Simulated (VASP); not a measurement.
# SF₄: constrained molecular dynamics

SF₄, molecule in box, 5 atoms in the cell. PBE, constrained or biased molecular dynamics; PAW potentials F, S (PBE set).

Held coordinates: R 5 4.

## Input

INCAR:
```
SYSTEM = SF4
PREC = Normal
EDIFF = 1E-5
LREAL = .FALSE.
ALGO = Normal
NELMIN = 4
ISYM = 0
LWAVE = .FALSE.
LCHARG = .FALSE.
IBRION = 0
ISIF = 2
TEBEG = 350
POTIM = 1.0
RANDOM_SEED = 62184 0 0
ENCUT = 400
ISMEAR = 0
SIGMA = 0.02
MDALGO = 2
SMASS = 0
LBLUEOUT = .TRUE.
NSW = 40
```

KPOINTS:
```
k-points
0
Gamma
  1 1 1
```

ICONST:
```
R 5 4 0
R 5 3 7
A 4 5 3 7
M 5 4 3 7
P 5 4 5 3 7
W 5 4 1.86 9 14 7
cX 5 7
X 4 7
```

POSCAR:
```
SF4
1.0
    9.0000000000      0.0000000000      0.0000000000
    0.0000000000      8.0000000000      0.0000000000
    0.0000000000      0.0000000000      8.5000000000
F S
4 1
Direct
    0.4322777800      0.4300875100      0.6194705900
    0.6653777800      0.4008375000      0.5393058900
    0.3346222200      0.4489250100      0.3805294100
    0.5391444500      0.5991625000      0.4152470600
    0.5017444500      0.4139125000      0.4529058900
```

Commands:
```
cat potpaw_PBE.64/F/POTCAR potpaw_PBE.64/S/POTCAR > POTCAR
mpirun -np 1 vasp_gam > vasp.out
```

## Result

- Mean force dA/dxi (eV per unit): -0.97

The thermostat is set to 350 K; after its first fifth the run averages 368 K.

The constraints are off by 4.9e-06 at most, with SHAKETOL = 1e-05.

ICONST:
```
R 5 4 0
R 5 3 7
A 4 5 3 7
M 5 4 3 7
P 5 4 5 3 7
W 5 4 1.86 9 14 7
cX 5 7
X 4 7
```

REPORT:
```
MDALGO =   2
               SCALING =       0
                 CNEXP =     9.000   14.000
           EQUI_REGIME =      0
          SHAKEMAXITER =      1000
              SHAKETOL =   0.100000E-04
          SHAKETOLSOFT =   0.100000E-04
              SHAKESCA =    2.00000000
           RANDOM_SEED =             62184                0                0

   original number of atomic DOF:         12
   number of independent constraints:      1
   number of active DOF:                  11

========================================
         MD step No.       1
========================================

  Atomic velocities initialized by STEP_tb

  >Monit_coord
   mc> R          1.64901
   mc> A          1.52949
   mc> M          1.15573
   mc> P          0.94183
   mc> W          0.87257
   mc> cX         4.51570
   mc> X          0.53914

  SHAKE converged in   11 steps

  >Const_coord
   cc> R    1.55309   1.55309  0.346336E-05

  >Blue_moon
        lambda        |z|^(-1/2)    GkT           |z|^(-1/2)*(lambda+GkT)
   b_m> -0.438081E+01  0.345397E+01  0.257295E-14 -0.151312E+02

  >Energies
                    E_tot             E_pot             E_kin               EPS                ES
[... 57 lines left out ...]
   mc> M          1.18470
   mc> P          0.87813
   mc> W          0.87257
   mc> cX         4.52756
   mc> X          0.52149

  SHAKE converged in    8 steps

  >Const_coord
   cc> R    1.55309   1.55309  0.399916E-05

  >Blue_moon
        lambda        |z|^(-1/2)    GkT           |z|^(-1/2)*(lambda+GkT)
   b_m> -0.627987E+00  0.345397E+01 -0.726324E-14 -0.216905E+01

  >Energies
                    E_tot             E_pot             E_kin               EPS                ES
   e_b>   -0.19216454E+02   -0.19349503E+02    0.16424580E+00    0.12278283E-02   -0.32102589E-01

  >Temperature
               T_sim     T_inst
   tmprt>    350.000    346.542

  >Thermostat:
           s(n+1) sdot(n+1)      s(n)   sdot(n)        Qs
   s_b>  -0.08781   0.00876  -0.09676   0.00915   0.00349

           RANDOM_SEED =             62184               30                0
```

Limits: the run is only 0.04 ps long, so its averages are rough.

VASP 6.6.1 took 81 s on 1 core (AMD EPYC 9R14 (Zen 4)), a shared host.
